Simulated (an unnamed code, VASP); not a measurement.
**Al15SiN16 in two plane-wave programs**

One calculation is typed for both programs; each brings its own data sets and cutoff. How far apart do they land? The cell is taken from a series of runs on this material, whose earlier steps may have relaxed or scaled it; both programs get it as it stands.

Calculated with the unnamed code; plane waves, with VASP 6.6.1 beside it; G0W0 gap at LDA.

### Step 1. The starting structure

The cell holds 32 atoms: 1 Si, 15 Al and 16 N. Cell: a = 7.566 Å, b = 7.566 Å, c = 7.566 Å, α = 109.5°, β = 109.5°, γ = 109.5°. It derives from AlN. Nearest the centre at fractional (0.000, 0.000, 0.000): Si1 at 0.00 Å, N32 at 1.78 Å, N21 at 1.78 Å, N17 at 1.78 Å, N18 at 1.78 Å, Al4 at 3.09 Å, Al8 at 3.09 Å, Al2 at 3.09 Å. The cell carries charge +1.

Coordinates:

```xyz
32
Lattice="-4.3680 4.3680 -4.3680 4.3680 4.3680 4.3680 4.3680 -4.3680 -4.3680" Properties=species:S:1:pos:R:3 pbc="T T T"
Si    0.0000    0.0000    0.0000
Al    2.1851    2.1851    0.0190
Al    0.0000    0.0000   -4.3680
Al    2.1829    2.1829   -4.3490
Al   -2.1829    4.3869   -2.1829
Al    4.3869    2.1829    2.1829
Al    2.1851   -0.0190   -2.1851
Al    4.3490    2.1829   -2.1829
Al    0.0000    4.3680    0.0000
Al   -2.1829    2.1829   -4.3869
Al    4.3680    0.0000    0.0000
Al    2.1829   -2.1829   -4.3869
Al    2.1829    4.3869    2.1829
Al   -0.0190    2.1851   -2.1851
Al    2.1829    4.3490   -2.1829
Al    4.3869   -2.1829   -2.1829
N     3.3399    3.3399    3.3399
N     1.0281    1.0281   -1.0281
N     3.2676    3.2676   -1.0900
N     1.1004    1.1004   -5.4580
N    -3.3399    3.3399   -3.3399
N     3.2780    1.1004    1.1004
N     1.1004   -1.1004   -3.2780
N     3.2676    1.0900   -3.2676
N    -1.1004    3.2780   -1.1004
N     1.1004    5.4580   -1.1004
N     3.2780   -1.1004   -1.1004
N     5.4580    1.1004   -1.1004
N     1.1004    3.2780    1.1004
N    -1.1004    1.1004   -3.2780
N     1.0900    3.2676   -3.2676
N     3.3399   -3.3399   -3.3399
```

### Step 2. VASP: G0W0 gap, LDA

Quasiparticle shifts depend on high empty states and on the cores, so they are the hardest test of two PAW sets.

Lines of VASP's logs that name or quote its potential files are left out.

Contents of INCAR:

```
SYSTEM = Al15SiN16
PREC = Accurate
ENCUT = 450
ISMEAR = 0
SIGMA = 0.01
LREAL = Auto
GGA = CA
NELECT = 128
NBANDS = 710
ALGO = EVGW0
NELMGW = 1
ENCUTGW = 130
NOMEGA = 64
PRECFOCK = Fast
NBANDSGW = 72
LWAVE = .FALSE.
LCHARG = .FALSE.
```

Contents of POSCAR:

```
Al15SiN16
1.0
   -4.3679871192      4.3679871192     -4.3679871192
    4.3679871192      4.3679871192      4.3679871192
    4.3679871192     -4.3679871192     -4.3679871192
Si Al N
1 15 16
Direct
    0.0000000000      0.0000000000      0.0000000000
    0.2479550733      0.5002501424      0.2479550733
    0.5000000000      0.0000000000      0.5000000000
    0.7477049309      0.4997498576      0.7477049309
    0.7520449267      0.2522950691      0.0000000000
    0.0000000000      0.7520449267      0.2522950691
    0.2479550733      0.2479550733      0.5002501424
    0.4997498576      0.7477049309      0.7477049309
    0.5000000000      0.5000000000      0.0000000000
    0.7520449267      0.0000000000      0.2522950691
    0.0000000000      0.5000000000      0.5000000000
    0.2522950691      0.0000000000      0.7520449267
    0.2522950691      0.7520449267      0.0000000000
    0.5002501424      0.2479550733      0.2479550733
    0.7477049309      0.7477049309      0.4997498576
    0.0000000000      0.2522950691      0.7520449267
    0.0000000000      0.7646390856      0.0000000000
    0.2353609144      0.2353609144      0.2353609144
    0.4988090017      0.7480688932      0.4988090017
    0.7507401085      0.2519311068      0.7507401085
    0.7646390856      0.0000000000      0.0000000000
    0.0000000000      0.5011909983      0.2492598915
    0.2492598915      0.0000000000      0.5011909983
    0.4988090017      0.4988090017      0.7480688932
    0.5011909983      0.2492598915      0.0000000000
    0.7507401085      0.7507401085      0.2519311068
    0.0000000000      0.2492598915      0.5011909983
    0.2519311068      0.7507401085      0.7507401085
    0.2492598915      0.5011909983      0.0000000000
    0.5011909983      0.0000000000      0.2492598915
    0.7480688932      0.4988090017      0.4988090017
    0.0000000000      0.0000000000      0.7646390856
```

Contents of KPOINTS:

```
Automatic mesh
0
Gamma
2 2 2
0 0 0
```

The projector-augmented-wave data sets are Si_GW, Al_GW and N_GW (LDA family, release 64).

On the command line:

```bash
$ export OMP_NUM_THREADS=3
$ mpirun -np 1 vasp_std
```

Numbers of over 12 decimals in the logs are rounded to 6 here.

What it wrote:

```text
[banner, memory and clock lines left out]
running    1 mpi-ranks, on    1 nodes
[...]
Offloading initialized ...    1 GPUs detected
[...]
|                                                                             |
|           W    W    AA    RRRRR   N    N  II  N    N   GGGG   !!!           |
|           W    W   A  A   R    R  NN   N  II  NN   N  G    G  !!!           |
|           W    W  A    A  R    R  N N  N  II  N N  N  G       !!!           |
|           W WW W  AAAAAA  RRRRR   N  N N  II  N  N N  G  GGG   !            |
|           WW  WW  A    A  R   R   N   NN  II  N   NN  G    G                |
|           W    W  A    A  R    R  N    N  II  N    N   GGGG   !!!           |
|                                                                             |
|     The default for ENCUTGWSOFT is different in this version of VASP.       |
|     please manually set ENCUTGWSOFT =130 in the INCAR file.                 |
|                                                                             |

[...]
93.591    0.000  115.145    0.000  150.001    0.000  215.795    0.000
 responsefunction array rank=    1144
 LDA part: xc-table for (Slater(with rela. corr.)+CA(PZ))
 , standard interpolation

 allocating  64 responsefunctions rank=  1144
 shmem allocating  64 responsefunctions rank=  1144
 response function shared by NCSHMEM nodes    1
 Doing            64  frequencies on each core in blocks of            64
NQ=   1    0.0000    0.0000    0.0000,
|.........|.........|.........|.........|.........|.........|.........|.........
 performed        968000 updates of chi_q(r,r)
 total number of BLAS operations       8719.60 Gflops
NQ=   2    0.5000    0.0000    0.0000,
|.........|.........|.........|.........|.........|.........|.........|.........
 performed       2242000 updates of chi_q(r,r)
 total number of BLAS operations      21241.22 Gflops
NQ=   3    0.5000    0.5000    0.5000,
|.........|.........|.........|.........|.........|.........|.........|.........
 performed       3210000 updates of chi_q(r,r)
 total number of BLAS operations      31378.42 Gflops
 resolving degeneracies of screened two electron integrals

 calculate QP shifts <psi_nk| G(iteration)W_0 |psi_nk>: iteration 1
 entering main loop
[key lines of the parts left out:]
E-fermi :   6.5155
```

OUTCAR, selected parts (step 2):

```text
 QP shifts <psi_nk| G(iteration)W_0 |psi_nk>: iteration 1
 for sc-GW calculations column KS-energies equals QP-energies in previous step
 and V_xc(KS)=  KS-energies - (<T + V_ion + V_H > + <T+V_H+V_ion>^1  + <V_x>^1)
 k-point   1 :       0.0000    0.0000    0.0000
  band No.  KS-energies  QP-energies   sigma(KS)   V_xc(KS)     V^pw_x(r,r')   Z            occupation Imag(sigma)
    ...
     61       4.4977       3.9616     -17.2034     -16.5107     -20.5079       0.7739       2.0000       0.0550
     62       4.8941       4.4224     -17.4540     -16.8468     -20.6579       0.7769       2.0000       0.0512
     63       4.8941       4.4224     -17.4540     -16.8468     -20.6579       0.7769       2.0000       0.0512
     64       4.8941       4.4224     -17.4540     -16.8468     -20.6579       0.7769       2.0000       0.0512
     65       8.1149       8.9737      -8.6977      -9.7405      -5.0023       0.8235       0.0000      -0.0559
     66       8.1149       8.9737      -8.6977      -9.7405      -5.0023       0.8235       0.0000      -0.0559
     67       8.1149       8.9737      -8.6977      -9.7405      -5.0023       0.8235       0.0000      -0.0559
     68       9.0653      10.0818     -11.5480     -12.8078      -7.9154       0.8069       0.0000      -0.0583
    ...

[... 3 further parts left out ...]
[key lines of the parts left out:]
E-fermi :   6.5155
```

The cell is charged against a uniform background.

(Part 1 of 2 ends here.)

[Lines on the potential files, build, host, timing and source positions are cut from VASP's logs without a mark.]

[Logs are printed without paths, hosts, clocks, repeated set-up lines and the standing remarks that a program may print on its own settings, such as how far it seeks lower states.]

[Hosts, paths, dates, database ids (printed as entryN), source tags and the programs' standing remarks are cut or masked in the printed files.]
